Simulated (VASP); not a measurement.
A cell of Tc (hcp) near equilibrium:

```xyz
2
Lattice="1.3725 -2.3772 0.0000 1.3725 2.3772 0.0000 0.0000 0.0000 4.3974" Properties=species:S:1:pos:R:3 pbc="T T T"
Tc     1.3725     0.7924     1.0994
Tc     1.3725    -0.7924     3.2981
```

Method: PBE GGA, VASP's PBE PAW potentials (set 64) (plane waves; VASP).

| run | ΔE (meV/atom) | σxx | σyy | σzz | largest shear component, with its sign (GPa) | largest force (eV/Å) |
|---|---|---|---|---|---|---|
| as it is | 0.0 | 0.84 | 0.84 | 0.78 | 0.00 | 0.000 |
| after one change | 0.6 | -3.40 | -1.75 | -1.17 | 0.00 | 0.004 |
Stress is in GPa, positive when the cell is compressed.

Name the change that produced these shifts.
A) atom 1 (Tc) moved by 0.050 Å along z
B) uniaxial strain of +1.0 % along x with the ions relaxed
C) atom 1 (Tc) moved by 0.075 Å along x
D) atom 2 (Tc) moved by -0.200 Å along z

B, uniaxial strain of +1.0 % along x with the ions relaxed

The compound is Tc in the hcp structure.
